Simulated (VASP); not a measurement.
All values below come from PBEsol GGA, VASP's PBE PAW potentials (set 64) (plane waves; VASP).

Input for VASP

**POSCAR**
```
Yb
1
    0.0000000000     2.6536449595     2.6536449595
    2.6404427458     0.0132022137     2.6404427458
    2.6404427458     2.6404427458     0.0132022137
Yb
1
Direct
  0.0000000000   0.0000000000   0.0000000000
```

KPOINTS:
```
kpoints
0
gamma
8 8 8
```

INCAR:
```
ALGO = Normal
EDIFF = 1E-7
ENCUT = 480
GGA = PS
ISIF = 2
ISMEAR = 0
LASPH = .True.
LCHARG = .False.
LMAXMIX = 6
LREAL = .False.
LWAVE = .False.
NELM = 100
PREC = Accurate
SIGMA = 0.05
SYSTEM = Yb
```

POTCAR, in this order: Yb_2 (PBE.64 set). Program: vasp_std.

The run wrote:

OSZICAR:
```
       N       E                     dE             d eps       ncg     rms          rms(c)
DAV:   1     0.241738948875E+01    0.24174E+01   -0.41925E+03  1600   0.822E+02
DAV:   2    -0.171953522716E+01   -0.41369E+01   -0.40750E+01  1776   0.492E+01
DAV:   3    -0.174586604649E+01   -0.26331E-01   -0.26329E-01  2200   0.457E+00
DAV:   4    -0.174590804008E+01   -0.41994E-04   -0.41994E-04  1976   0.145E-01
DAV:   5    -0.174590806600E+01   -0.25924E-07   -0.25927E-07  2216   0.418E-03    0.824E+00
DAV:   6    -0.175407737779E+01   -0.81693E-02   -0.87303E-04  1960   0.278E-01    0.494E+00
DAV:   7    -0.175894138966E+01   -0.48640E-02   -0.20981E-03  2016   0.434E-01    0.375E-02
DAV:   8    -0.175892183427E+01    0.19555E-04   -0.44294E-05  1688   0.663E-02    0.187E-02
DAV:   9    -0.175892085218E+01    0.98209E-06   -0.69368E-06  2136   0.245E-02    0.301E-03
DAV:  10    -0.175892030561E+01    0.54658E-06   -0.15383E-06  1600   0.993E-03    0.308E-03
DAV:  11    -0.175892034360E+01   -0.37993E-07   -0.10386E-07  1536   0.277E-03
   1 F= -.17589203E+01 E0= -.17588328E+01  d E =-.175058E-03
```

**OUTCAR**
```
------------------------ aborting loop because EDIFF is reached ----------------------------------------
  FORCE on cell =-STRESS in cart. coord.  units (eV):
  Direction    XX          YY          ZZ          XY          YZ          ZX
  --------------------------------------------------------------------------------------
  Total       -0.0056914     -0.0046221     -0.0046221      0.0000000     -0.0613711      0.0000000
  in kB       -0.2476744     -0.2011411     -0.2011411      0.0000000     -2.6707012      0.0000000
  external PRESSURE =      -0.2166522 kB  Pullay stress =       0.0000000 kB
  volume of cell :       36.82
      direct lattice vectors                 reciprocal lattice vectors
     0.000000000  2.653644959  2.653644959    -0.189362182  0.188420082  0.188420082
     2.640442746  0.013202214  2.640442746     0.189362182 -0.190313751  0.190313751
     2.640442746  2.640442746  0.013202214     0.189362182  0.190313751 -0.190313751
 POSITION                                       TOTAL-FORCE (eV/Angst)
 -----------------------------------------------------------------------------------
      0.00000      0.00000      0.00000         0.000000      0.000000      0.000000
 -----------------------------------------------------------------------------------
    total drift:                               -0.000000     -0.000000     -0.000000
  FREE ENERGIE OF THE ION-ELECTRON SYSTEM (eV)
  ---------------------------------------------------
  free  energy   TOTEN  =        -1.7589203436 eV

  energy  without entropy=       -1.7587452854  energy(sigma->0) =       -1.75883281
```
(Selected blocks of OUTCAR.)

The potential treats Yb as divalent, with its full, non-magnetic 4f shell frozen in the core, so the 4f levels are missing from the bands.

The compound is Yb in the fcc structure. This cell was sheared on purpose (yz strain component 0.005).
